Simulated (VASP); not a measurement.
# SnCl2 (P6mm) in VASP: notebook, part 2 of 2

VASP 6.6.1. The steps go on from the part before.

**3. Relaxation of cell and atoms, PBE**

This run uses another cell than the first one.

INCAR

```
SYSTEM = SnCl2
PREC     = Accurate       ! precision mode
ENCUT    = 500            ! plane-wave cutoff, eV
EDIFF    = 1E-7           ! SCF threshold, eV
ISMEAR   = 0              ! smearing method
SIGMA    = 0.02           ! smearing width, eV
LREAL    = .False.        ! projectors in reciprocal space
LASPH    = .True.         ! aspherical terms in the spheres
NELM     = 120            ! most SCF steps
ALGO     = Normal         ! electronic algorithm
ISIF     = 3              ! what is computed and relaxed
LWAVE    = .False.        ! write WAVECAR
LCHARG   = .False.        ! write CHGCAR
GGA      = PE             ! functional
IBRION   = 2              ! ionic algorithm
NSW      = 100            ! ionic steps
EDIFFG   = -0.01          ! ionic threshold
GGA_COMPAT= .False.      
NELMIN   = 4
```

KPOINTS

```
Automatic mesh
0
Gamma
  6 6 4
  0 0 0
```

POSCAR

```
SnCl2
1.0
    5.1917545774      0.0000000000      0.0000000000
   -2.5958772887      4.4961913543      0.0000000000
    0.0000000000      0.0000000000      7.0630267993
Sn Cl
1 2
Direct
    0.0000000000      0.0000000000      0.5593106151
    0.3333333333      0.6666666667      0.5642553824
    0.6666666667      0.3333333333      0.5642553824
```

Potentials or basis: VASP PAW PBE potentials, release 64 (Sn_d, Cl).

Command:

```sh
$ cat potpaw_PBE.64/Sn_d/POTCAR potpaw_PBE.64/Cl/POTCAR > POTCAR
$ mpirun -np 1 vasp_std > vasp.out
```

OUTCAR:

```text
SYSTEM = SnCl2
   PREC = Accurate
   ENCUT = 500
   EDIFF = 1E-7
   ISMEAR = 0
   LREAL = .False.
   LASPH = .True.
   NELM = 120
   ISIF = 3
   GGA = PE
   IBRION = 2
   NSW = 100
   EDIFFG = -0.01
   NELMIN = 4

 ion  position               nearest neighbor table
   1  0.000  0.000  0.559-   2 3.00   3 3.00   3 3.00   2 3.00   3 3.00   2 3.00
   2  0.333  0.667  0.564-   1 3.00   1 3.00   1 3.00
   3  0.667  0.333  0.564-   1 3.00   1 3.00   1 3.00

  LATTYP: Found a hexagonal cell.
 ALAT       =     5.1917545774
 C/A-ratio  =     1.3604315639

  Lattice vectors:

 A1 = (   5.1917545774,   0.0000000000,   0.0000000000)
 A2 = (  -2.5958772887,   4.4961913543,   0.0000000000)
 A3 = (   0.0000000000,   0.0000000000,   7.0630267993)

Analysis of symmetry for initial positions (statically):
=====================================================================
 Subroutine PRICEL returns:
 Original cell was already a primitive cell.

 Routine SETGRP: Setting up the symmetry group for a
 hexagonal supercell.

 Subroutine GETGRP returns: Found 12 space group operations
 (whereof 12 operations were pure point group operations)
 out of a pool of 24 trial point group operations.

The static configuration has the point symmetry C_6v.

Analysis of symmetry for dynamics (positions and initial velocities):
=====================================================================
 Subroutine PRICEL returns:
 Original cell was already a primitive cell.

 Routine SETGRP: Setting up the symmetry group for a
 hexagonal supercell.

 Subroutine GETGRP returns: Found 12 space group operations
 (whereof 12 operations were pure point group operations)
 out of a pool of 24 trial point group operations.

[... 114 lines left out ...]
   EFERMI_NEDOS =   21; number of points for ismear=-14 and -15
   IALGO  =     38    algorithm
   IMIX   =      4    mixing-type and parameters
     AMIX     =   0.40;   BMIX     =  1.00
     AMIX_MAG =   1.60;   BMIX_MAG =  1.00
  volume/ion in A,a.u.               =      54.96       370.87
  Fermi-wavevector in a.u.,A,eV,Ry     =   0.906590  1.713207 11.182701  0.821905
  Thomas-Fermi vector in A             =   2.030296
   LORBIT       =      0    0 simple, 1 ext, 2 COOP (PROOUT), +10 PAW based schemes
   GGA     = PE    functional components
   LHFCALC =     F    Hartree Fock is set to
   AEXX    =    0.0000 exact exchange contribution
   IVDW    =     0    specifies the selected vdW correction
   LEPSILON=     F    determine dielectric tensor
   LRPA    =     F    only Hartree local field effects (RPA)
 conjugate gradient relaxation of ions
 non-spin polarized calculation
 Gauss-broadening in eV      SIGMA  =   0.02
  energy-cutoff  :      500.00
  volume of cell :      164.87
 maximum number of plane-waves:      4238
 NGX is ok and might be reduce to    40
   NGX = 19   NGY = 19   NGZ = 25

 number of electron      28.0000005 magnetization

 Free energy of the ion-electron system (eV)
  ---------------------------------------------------
  ext. energy  EPLUGINS =         0.00000000
  ---------------------------------------------------
  free energy    TOTEN  =        -9.05910332 eV

  energy without entropy =       -9.05910332  energy(sigma->0) =       -9.05910332

 E-fermi :  -1.1497     XC(G=0):  -5.3687

 val. band max:       -1.2525114496   @ k =   0.3333   0.3333   0.2500
 cond. band min:      -0.0795470370   @ k =   0.3333   0.3333   0.5000
 fundamental gap:      1.1729644127
 Fermi energy:        -1.1496554712

 k-point     1 :       0.0000    0.0000    0.0000
  band No.  band energies     occupation
      1     -22.8237      2.00000
      2     -22.7636      2.00000
      3     -22.7636      2.00000
      4     -22.5959      2.00000
      5     -22.5959      2.00000
      6     -15.5377      2.00000
[... 418 lines left out ...]
      5     -22.5964      2.00000
      6     -14.8281      2.00000
[... 10 lines left out ...]
     17       3.1498      0.00000
     18       5.5115      0.00000

------------------------ aborting loop because EDIFF is reached ----------------------------------------

  FORCE on cell =-STRESS in cart. coord.  units (eV):
  Direction    XX          YY          ZZ          XY          YZ          ZX
  --------------------------------------------------------------------------------------
  -------------------------------------------------------------------------------------
  Total       -0.0204167     -0.0204167     -0.0208303      0.0000000      0.0000000      0.0000000
  in kB       -0.1984022     -0.1984022     -0.2024211      0.0000000      0.0000000      0.0000000
  external PRESSURE =      -0.1997418 kB  Pullay stress =       0.0000000 kB

 VOLUME and BASIS-vectors are now :
 -----------------------------------------------------------------------------
  energy-cutoff  :      500.00
  volume of cell :      164.87
      direct lattice vectors                 reciprocal lattice vectors
     5.191754577  0.000000000  0.000000000     0.192613111  0.111205231  0.000000000
    -2.595877289  4.496191354  0.000000000     0.000000000  0.222410463  0.000000000
     0.000000000  0.000000000  7.063026799     0.000000000  0.000000000  0.141582360

 POSITION                                       TOTAL-FORCE (eV/Angst)
 -----------------------------------------------------------------------------------
      0.00000      0.00000      3.95043         0.000000      0.000000      0.003929
     -0.00000      2.99746      3.98535         0.000000     -0.000000     -0.001965
      2.59588      1.49873      3.98535        -0.000000      0.000000     -0.001965
 -----------------------------------------------------------------------------------
    total drift:                                0.000000      0.000000      0.000496

  FREE ENERGIE OF THE ION-ELECTRON SYSTEM (eV)
  ---------------------------------------------------
  free  energy   TOTEN  =        -9.0591033246 eV

  energy  without entropy=       -9.0591033246  energy(sigma->0) =       -9.05910332

 reached required accuracy - stopping structural energy minimisation
```

Wall time 31 s (1 thread of Intel Xeon 6975P-C (Granite Rapids), shared host); peak memory 0.29 GiB.

Results:

| Item | Value |
| --- | --- |
| Free energy | -9.0591 eV |
| Pressure after relaxing | 0.0 GPa |
| Largest force after relaxing | 0.004 eV/Å |
| Band gap on the k mesh | 1.17 eV |

Forces in eV/Å, atoms in the order of the input:
```
Sn   0.000  0.000  0.004
Cl   0.000  0.000 -0.002
Cl   0.000  0.000 -0.002
```

Final structure:
```xyz
3
Lattice="5.1918 0.0000 0.0000 -2.5959 4.4962 0.0000 0.0000 0.0000 7.0630" Properties=species:S:1:pos:R:3 pbc="T T T"
Sn    0.0000    0.0000    3.9504
Cl    0.0000    2.9975    3.9854
Cl    2.5959    1.4987    3.9854
```

Caveat: the relaxation stopped at its first step, so nothing moved; spin-orbit coupling is left out, which moves the levels of the heavy elements. A k mesh can miss the band edges.

**4. Single point, PBE**

This run uses another cell than the first one.

INCAR

```
SYSTEM = SnCl2
  ALGO = Normal
  EDIFF = 1E-6
  ENCUT = 500
  GGA = PE
  GGA_COMPAT = .FALSE.
  ISIF = 2
  ISMEAR = 0
  LASPH = .TRUE.
  LCHARG = .FALSE.
  LREAL = .FALSE.
  LWAVE = .FALSE.
  NBANDS = 21
  NELM = 120
  PREC = Accurate
  SIGMA = 0.02
```

KPOINTS

```
k-points
0
G
  12 12 8
  0 0 0
```

POSCAR is that of step 3.

Potentials or basis: VASP PAW PBE potentials, release 64 (Sn_d, Cl).

Command:

```sh
$ cat potpaw_PBE.64/Sn_d/POTCAR potpaw_PBE.64/Cl/POTCAR > POTCAR
$ mpirun -np 1 vasp_std > vasp.out
```

OUTCAR:

```text
SYSTEM = SnCl2
   EDIFF = 1E-6
   ENCUT = 500
   GGA = PE
   ISIF = 2
   ISMEAR = 0
   LASPH = .TRUE.
   LREAL = .FALSE.
   NELM = 120
   PREC = Accurate

 ion  position               nearest neighbor table
   1  0.000  0.000  0.559-   2 3.00   3 3.00   3 3.00   2 3.00   3 3.00   2 3.00
   2  0.333  0.667  0.564-   1 3.00   1 3.00   1 3.00
   3  0.667  0.333  0.564-   1 3.00   1 3.00   1 3.00

  LATTYP: Found a hexagonal cell.
 ALAT       =     5.1917545774
 C/A-ratio  =     1.3604315639

  Lattice vectors:

 A1 = (   5.1917545774,   0.0000000000,   0.0000000000)
 A2 = (  -2.5958772887,   4.4961913543,   0.0000000000)
 A3 = (   0.0000000000,   0.0000000000,   7.0630267993)

Analysis of symmetry for initial positions (statically):
=====================================================================
 Subroutine PRICEL returns:
 Original cell was already a primitive cell.

 Routine SETGRP: Setting up the symmetry group for a
 hexagonal supercell.

 Subroutine GETGRP returns: Found 12 space group operations
 (whereof 12 operations were pure point group operations)
 out of a pool of 24 trial point group operations.

The static configuration has the point symmetry C_6v.

Analysis of symmetry for dynamics (positions and initial velocities):
=====================================================================
 Subroutine PRICEL returns:
 Original cell was already a primitive cell.

 Routine SETGRP: Setting up the symmetry group for a
 hexagonal supercell.

 Subroutine GETGRP returns: Found 12 space group operations
 (whereof 12 operations were pure point group operations)
 out of a pool of 24 trial point group operations.

The dynamic configuration has the point symmetry C_6v.

 Subroutine INISYM returns: Found 12 space group operations
 (whereof 12 operations are pure point group operations),
[... 107 lines left out ...]
   TEBEG  =    0.0;   TEEND  =   0.0 temperature during run
   PSTRESS=    0.0 pullay stress
   NELECT =      28.0000    total number of electrons
   NUPDOWN=      -1.0000    fix difference up-down
   EMIN   =  10.00;   EMAX   =-10.00  energy-range for DOS
   EFERMI =   0.00;   METHOD = LEGACY
   ISMEAR =     0;   SIGMA  =   0.02  broadening in eV -4-tet -1-fermi 0-gaus
   EFERMI_NEDOS =   21; number of points for ismear=-14 and -15
   IALGO  =     38    algorithm
   IMIX   =      4    mixing-type and parameters
     AMIX     =   0.40;   BMIX     =  1.00
     AMIX_MAG =   1.60;   BMIX_MAG =  1.00
  volume/ion in A,a.u.               =      54.96       370.87
  Fermi-wavevector in a.u.,A,eV,Ry     =   0.906590  1.713207 11.182701  0.821905
  Thomas-Fermi vector in A             =   2.030296
   LORBIT       =      0    0 simple, 1 ext, 2 COOP (PROOUT), +10 PAW based schemes
   GGA     = PE    functional components
   LHFCALC =     F    Hartree Fock is set to
   AEXX    =    0.0000 exact exchange contribution
   IVDW    =     0    specifies the selected vdW correction
   LEPSILON=     F    determine dielectric tensor
   LRPA    =     F    only Hartree local field effects (RPA)
 non-spin polarized calculation
 Gauss-broadening in eV      SIGMA  =   0.02
  energy-cutoff  :      500.00
  volume of cell :      164.87
 maximum number of plane-waves:      4240
 NGX is ok and might be reduce to    40
   NGX = 19   NGY = 19   NGZ = 25

 number of electron      28.0000005 magnetization

 Free energy of the ion-electron system (eV)
  ---------------------------------------------------
  ext. energy  EPLUGINS =         0.00000000
  ---------------------------------------------------
  free energy    TOTEN  =        -9.05927058 eV

  energy without entropy =       -9.05927058  energy(sigma->0) =       -9.05927058

 E-fermi :  -1.1396     XC(G=0):  -5.3687

 val. band max:       -1.2526550335   @ k =   0.3333   0.3333   0.3750
 cond. band min:      -0.0794894874   @ k =   0.3333   0.3333   0.5000
 fundamental gap:      1.1731655462
 Fermi energy:        -1.1396253675

 k-point     1 :       0.0000    0.0000    0.0000
  band No.  band energies     occupation
      1     -22.8236      2.00000
      2     -22.7635      2.00000
      3     -22.7635      2.00000
      4     -22.5957      2.00000
      5     -22.5957      2.00000
      6     -15.5378      2.00000
[... 565 lines left out ...]
     20       6.5185      0.00000
     21       7.0751      0.00000

 [... further k-points ...]
[... 5 lines left out ...]
  --------------------------------------------------------------------------------------
  -------------------------------------------------------------------------------------
  Total       -0.0213823     -0.0213823     -0.0215540      0.0000000     -0.0000000     -0.0000000
  in kB       -0.2077853     -0.2077853     -0.2094545      0.0000000     -0.0000000     -0.0000000
  external PRESSURE =      -0.2083417 kB  Pullay stress =       0.0000000 kB

 VOLUME and BASIS-vectors are now :
 -----------------------------------------------------------------------------
  energy-cutoff  :      500.00
  volume of cell :      164.87
      direct lattice vectors                 reciprocal lattice vectors
     5.191754577  0.000000000  0.000000000     0.192613111  0.111205231  0.000000000
    -2.595877289  4.496191354  0.000000000     0.000000000  0.222410463  0.000000000
     0.000000000  0.000000000  7.063026799     0.000000000  0.000000000  0.141582360

 POSITION                                       TOTAL-FORCE (eV/Angst)
 -----------------------------------------------------------------------------------
      0.00000      0.00000      3.95043         0.000000      0.000000      0.003688
     -0.00000      2.99746      3.98535        -0.000000     -0.000000     -0.001844
      2.59588      1.49873      3.98535         0.000000     -0.000000     -0.001844
 -----------------------------------------------------------------------------------
    total drift:                                0.000000      0.000000      0.000453

  FREE ENERGIE OF THE ION-ELECTRON SYSTEM (eV)
  ---------------------------------------------------
  free  energy   TOTEN  =        -9.0592705755 eV

  energy  without entropy=       -9.0592705755  energy(sigma->0) =       -9.05927058
```

stdout:

```text
POSCAR found type information on POSCAR SnCl
 POSCAR found :  2 types and       3 ions
 scaLAPACK will be used
 LDA part: xc-table for (Slater+PW92), standard interpolation
 POSCAR, INCAR and KPOINTS ok, starting setup
 FFT: planning ... GRIDC
 FFT: planning ... GRID_SOFT
 FFT: planning ... GRID
 WAVECAR not read
 entering main loop
```

Run time: 2.2 min. Hardware: 1 thread of Intel Xeon 6975P-C (Granite Rapids), shared host; peak memory 0.46 GiB.

Results:

| Property | Result |
| --- | --- |
| Free energy | -9.0593 eV |
| Pressure | 0.0 GPa |
| Largest force | 0.004 eV/Å |
| Band gap on the k mesh | 1.17 eV |

Forces on the atoms (eV/Å):
```
Sn   0.000  0.000  0.004
Cl   0.000  0.000 -0.002
Cl   0.000  0.000 -0.002
```

Caveat: spin-orbit coupling is left out, which moves the levels of the heavy elements.

**5. Summary**

```csv
task,cell,k mesh,smearing,gap on the mesh (eV),pressure (GPa)
relaxation of cell and atoms,"relaxed from a = 5.574, b = 5.574, c = 3.742 Å, angles 90.0, 90.0, 120.0°, 3 atoms, atomic positions A",6 × 6 × 4,gaussian 0.1 eV,0.69,0.0
relaxation of cell and atoms,"relaxed from a = 5.192, b = 5.192, c = 7.063 Å, angles 90.0, 90.0, 120.0°, 3 atoms, atomic positions B",6 × 6 × 4,gaussian 0.02 eV,1.17,0.0
single point,"a = 5.192, b = 5.192, c = 7.063 Å, angles 90.0, 90.0, 120.0°, 3 atoms, atomic positions B",12 × 12 × 8,gaussian 0.02 eV,1.17,0.0
```

Alike in all rows: level PBE; potentials or basis VASP PAW PBE potentials, release 64 (Sn_d, Cl); no spin polarisation; cutoff (eV) 500.

Caveats: spin-orbit coupling is left out, which moves the levels of the heavy elements; a cell axis changed by over 15 % at a fixed basis, so the end point is rough (at least some runs); the relaxation stopped at its first step, so nothing moved (at least some runs).

Absolute energies hang on the potentials; compare differences alone.
